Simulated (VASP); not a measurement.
# How a change of volume changes InAs (F-43m), part 2 of 2

Wanted: the response of InAs to a change of volume, as a table, with a fit that predicts a row left out.

VASP 6.6.1, plane waves and PAW; the level of theory is named at each step.

So far. Step 5 (Band edges, r2SCAN): The run ends at a pressure of 4.85 GPa.

**6. Band edges, HSE06**

Short lines in KPOINTS_OPT sample the zone centre along and across the axis, for masses, and the other valleys.

Level: HSE06; plane waves and PAW (In_d, As).

INCAR

```
SYSTEM = InAs
PREC = Accurate
ENCUT = 450
EDIFF = 1E-06
NELM = 100
ISMEAR = 0
SIGMA = 0.02
LREAL = .FALSE.
ALGO = Normal
LHFCALC = .TRUE.
AEXX = 0.25
GGA = PE
HFSCREEN = 0.2
LASPH = .TRUE.
NBANDS = 14
PRECFOCK = Fast
LWAVE = .FALSE.
LCHARG = .FALSE.
KPAR = 4
```

POSCAR

```
InAs
1.0
    0.0000000000      2.9834319030      2.9834319030
    2.9834319030      0.0000000000      2.9834319030
    2.9834319030      2.9834319030      0.0000000000
In As
1 1
Direct
    0.0000000000      0.0000000000      0.0000000000
    0.2500000000      0.2500000000      0.2500000000
```

KPOINTS

```
Automatic mesh
0
Gamma
4 4 4
0 0 0
```

KPOINTS_OPT

```
Line mode
6
Line-mode
Reciprocal
  0.00000000   0.00000000   0.00000000
  0.02374140   0.02374140   0.00000000

  0.00000000   0.00000000   0.00000000
  0.00000000  -0.02374140  -0.02374140

  0.31000000   0.31000000   0.00000000
  0.50000000   0.50000000   0.00000000

  0.00000000   0.31000000   0.31000000
  0.00000000   0.50000000   0.50000000

  0.45000000   0.45000000   0.45000000
  0.50000000   0.50000000   0.50000000

  0.45000000   0.00000000   0.00000000
  0.50000000   0.00000000   0.00000000

  0.42500000   0.42500000   0.00000000
  0.42500000   0.44874140   0.02374140

  0.50000000   0.50000000   0.50000000
  0.48321230   0.51678770   0.50000000
```

Potentials, in the order of the species: In_d and As (PBE family, release 64).

Command:

```
> mpirun -np 4 vasp_std
```

The log of the run:

```text
[banner, memory and clock lines left out]
running    4 mpi-ranks, on    1 nodes
[...]
LDA part: xc-table for (Slater+PW92), standard interpolation
 found WAVECAR, reading the header
 POSCAR, INCAR and KPOINTS ok, starting setup
[...]
reading WAVECAR
 the WAVECAR file was read successfully
 initial charge from wavefunction
 entering main loop
       N       E                     dE             d eps       ncg     rms          rms(c)
DAV:   1    -0.907630994807E+01   -0.90763E+01   -0.73515E-01   272   0.129E+01    0.364E+00
DAV:   2    -0.908772284672E+01   -0.11413E-01   -0.54045E-02   294   0.224E+00    0.407E+00
DAV:   3    -0.908561959230E+01    0.21033E-02   -0.33649E-03   288   0.898E-01    0.279E+00
DAV:   4    -0.908501920209E+01    0.60039E-03   -0.72638E-04   302   0.352E-01    0.177E+00
DAV:   5    -0.908489427921E+01    0.12492E-03   -0.19030E-04   262   0.156E-01    0.109E+00
DAV:   6    -0.908486467154E+01    0.29608E-04   -0.30096E-05   244   0.699E-02    0.667E-01
[...]
DAV:   8    -0.908485344160E+01    0.20554E-05   -0.26379E-06   236   0.170E-02    0.241E-01
DAV:   9    -0.908485364756E+01   -0.20596E-06   -0.10060E-06   172   0.908E-03
   1 F= -.90848536E+01 E0= -.90848536E+01  d E =-.809575E-27
 Start KPOINTS_OPT (optional k-point list driver)
k-point batch [1-8\48]
       N       E                     dE             ncg
DAV:   1     0.352534208205E+03    0.55446E+02      224
DAV:   2    -0.759250588361E+03   -0.11118E+04      224
DAV:   3    -0.851357112350E+03   -0.92107E+02      290
DAV:   4    -0.857325387802E+03   -0.59683E+01      276
DAV:   5    -0.857417710358E+03   -0.92323E-01      304
DAV:   6    -0.857420309407E+03   -0.25990E-02      304
DAV:   7    -0.857420345491E+03   -0.36084E-04      304
DAV:   8    -0.857420346050E+03   -0.55856E-06      216
[...]
k-point batch [41-48\48]
       N       E                     dE             ncg
DAV:   1     0.167080620541E+03   -0.41697E+04      224
DAV:   2    -0.894639654887E+03   -0.10617E+04      236
DAV:   3    -0.975395029939E+03   -0.80755E+02      284
DAV:   4    -0.977859049843E+03   -0.24640E+01      292
DAV:   5    -0.977946435181E+03   -0.87385E-01      362
DAV:   6    -0.977948264596E+03   -0.18294E-02      306
DAV:   7    -0.977948302790E+03   -0.38194E-04      326
DAV:   8    -0.977948303160E+03   -0.37034E-06      214
```

Elapsed: 7.4 min, on 4 MPI ranks of AMD EPYC 7R43, shared host; peak memory 0.94 GiB; 27 min of CPU time.

Parts of OUTCAR (step 6):

```text
 POSITION                                       TOTAL-FORCE (eV/Angst)
 -----------------------------------------------------------------------------------
      0.00000      0.00000      0.00000        -0.000000      0.000000     -0.000000
      1.49172      1.49172      1.49172         0.000000     -0.000000      0.000000
 -----------------------------------------------------------------------------------
    total drift:                                0.000075      0.000064      0.000026

  FREE ENERGIE OF THE ION-ELECTRON SYSTEM (eV)
  ---------------------------------------------------
  free  energy   TOTEN  =        -9.0848536476 eV

  energy  without entropy=       -9.0848536476  energy(sigma->0) =       -9.08485365

[... 1 part as in an earlier step ...]

[... 2 further parts left out ...]
[key lines of the parts left out:]
E-fermi :   4.6602
```

This run gave:

* energy(sigma→0) of the program: -9.0849 eV

**7. The table**

Hybrid runs start from orbitals of a short PBEsol run, not shown.

The other members went through these steps as far as the tables show, with the same cutoff and, step by step, the same mesh; 42 runs are not shown. The session took 6.7 core hours (wall time by ranks) on a shared machine.

```tsv
volume over the relaxed volume	volume (Å³/atom)	pressure (GPa)	energy above the unstrained row (meV/atom)
0.940	26.555	3.998	20.085
0.955	26.979	2.869	11.001
0.970	27.403	1.832	4.776
0.985	27.826	0.880	1.179
1	28.250	0.006	0.000
1.015	28.674	-0.796	1.036
1.030	29.098	-1.532	4.108
1.045	29.521	-2.204	9.038
1.060	29.945	-2.820	15.671
```

A cubic of the pressure in ln(V/V₀) through all rows has the slope −B at V₀: B = 56 GPa, and its curvature gives B′ = 4.8.

Band edges at TB-mBJ with spin-orbit coupling, counted from the valence-band top at Γ, spin-orbit pairs averaged:

```tsv
volume over the relaxed volume	gap (eV)	conduction band at Γ (eV)	Δ or X valley along z (eV)	L valley along [111] (eV)	second valence level below the top (eV)	third valence level below the top (eV)
0.940	0.827	0.827	2.003	1.645	0.000	0.321
0.955	0.743	0.743	2.033	1.610	0.000	0.319
0.970	0.660	0.660	2.061	1.575	0.000	0.317
0.985	0.579	0.579	2.087	1.540	0.000	0.316
1	0.498	0.498	2.113	1.506	0.000	0.314
1.015	0.419	0.419	2.138	1.472	0.000	0.312
1.030	0.341	0.341	2.162	1.439	0.000	0.311
1.045	0.265	0.265	2.185	1.406	0.000	0.309
1.060	0.190	0.190	2.207	1.375	0.000	0.308
```

Conduction masses, in electron masses (the axis is [001]):

```tsv
volume over the relaxed volume	L [111] mass, longitudinal	L [111] mass, transverse along [1-10]
0.940	2.051	0.139
0.955	2.038	0.138
0.970	2.092	0.139
0.985	2.067	0.138
1	2.115	0.138
1.015	2.142	0.138
1.030	2.075	0.137
1.045	2.188	0.138
1.060	2.144	0.138
```

Band edges at r2SCAN, counted from the valence-band top at Γ:

```tsv
volume over the relaxed volume	gap (eV)	conduction band at Γ (eV)	Δ or X valley along z (eV)	L valley along [111] (eV)	second valence level below the top (eV)	third valence level below the top (eV)
0.940	0.472	0.472	1.759	1.423	0.000	0.000
0.955	0.384	0.384	1.786	1.383	0.000	0.000
0.970	0.297	0.297	1.811	1.343	0.000	0.000
0.985	0.212	0.212	1.835	1.305	0.000	0.000
1	0.128	0.128	1.858	1.267	0.000	0.000
```

Conduction masses, in electron masses (the axis is [001]):

```tsv
volume over the relaxed volume	L [111] mass, longitudinal	L [111] mass, transverse along [1-10]
0.940	2.010	0.117
0.955	2.011	0.117
0.970	1.999	0.116
0.985	1.966	0.115
1	1.963	0.115
```

Band edges at HSE06, counted from the valence-band top at Γ, with one row partly withheld:

```tsv
volume over the relaxed volume	gap (eV)	conduction band at Γ (eV)	Δ or X valley along z (eV)	L valley along [111] (eV)	second valence level below the top (eV)	third valence level below the top (eV)
0.940	0.838	0.838	2.084	1.808	0.000	0.000
0.955	0.744	0.744	2.110	1.764	0.000	0.000
0.970	0.650	0.650	2.135	1.722	0.000	0.000
0.985	0.558	0.558	2.159	1.679	0.000	0.000
1	?	?	2.181	1.638	0.000	0.000
1.015	0.378	0.379	2.202	1.597	0.000	0.000
1.030	0.291	0.291	2.223	1.558	0.000	0.000
1.045	0.204	0.204	2.241	1.519	0.000	0.000
1.060	0.119	0.119	2.259	1.480	0.000	0.000
```

Conduction masses, in electron masses (the axis is [001]):

```tsv
volume over the relaxed volume	L [111] mass, longitudinal	L [111] mass, transverse along [1-10]
0.940	1.890	0.119
0.955	1.913	0.118
0.970	1.888	0.118
0.985	1.895	0.117
1	1.880	0.117
1.015	1.892	0.116
1.030	1.889	0.116
1.045	1.886	0.115
1.060	1.893	0.115
```

**8. A fit to the known rows**

The quantity to fit is the conduction level at Γ above the mean of the three top valence levels at HSE06: 0.838, 0.744, 0.650, 0.558, 0.379, 0.291, 0.204, 0.119 eV in the rows shown.

A least-squares parabola through the 8 rows shown, with u the logarithm of the volume ratio: E = 0.04457 u² − 5.989 u + 0.4678 (eV), r.m.s. residual 1.8e-4 eV.

For the withheld row, u = 0, the fit gives 0.4678 eV.

**9. Checking the prediction**

The calculation gives 0.4677 eV, so the prediction is 0.0001 eV too high.

**10. Results**

| Property | Result |
| --- | --- |
| bulk modulus | 56 GPa |
| gap of the unstrained cell, TB-mBJ with spin-orbit coupling | 0.50 eV |
| gap of the unstrained cell, r2SCAN | 0.13 eV |
| dE/d ln V of the conduction level at Γ above the mean of the three top valence levels, HSE06 | -5.99 eV |
| error of the predicted row | 0.1 meV |

What this shows: At TB-mBJ with spin-orbit coupling the lowest conduction valley is Γ throughout, and the gap runs between 0.19 and 0.83 eV. At r2SCAN the lowest conduction valley is Γ throughout, and the gap runs between 0.13 and 0.47 eV. At HSE06 the lowest conduction valley is Γ throughout, and the gap runs between 0.12 and 0.84 eV. At r2SCAN the gap falls under 0.05 eV in some or all rows, where bands may have changed order, so 4 rows at and beyond those points are left out of its table. The gap at PBEsol is under 0.05 eV in some or all rows and is left out; the elastic columns come from such cells and can be uneven. Hole masses are left out throughout, since the top bands are degenerate or cross in many series; of conduction masses, those of the Γ, L and (for Si and Ge under (001) strain) Δ valleys are kept where they change by under an eighth between rows. TB-mBJ is a potential fitted for gaps; it has no energy functional, so its total energies and forces mean nothing, and its bands tend to come out too narrow. r2SCAN opens gaps somewhat over GGA but leaves them below measured values as a rule. HSE06 ran on a coarser mesh than the semilocal levels. Spin-orbit coupling is left out at r2SCAN and HSE06, so the valence splittings there lack it. Δ or X levels are the lowest on their line, refined by a parabola unless they lie at X; the gap is read from all points sampled and can differ from the lowest valley by some meV, or by tens of meV where strain moves the valence top off Γ. Temperature, zero-point motion and excitons are left out.

[Lines on the potential files, build, host, timing and source positions are cut from VASP's logs without a mark.]

[Logs are printed without paths, hosts, clocks, repeated set-up lines and the standing remarks that a program may print on its own settings, such as how far it seeks lower states.]

[Hosts, paths, dates, database ids (printed as entryN), source tags and the programs' standing remarks are cut or masked in the printed files.]

[In band tables of VASP the shares of atoms and orbitals are scaled to a sum of 1 inside the atoms' spheres.]
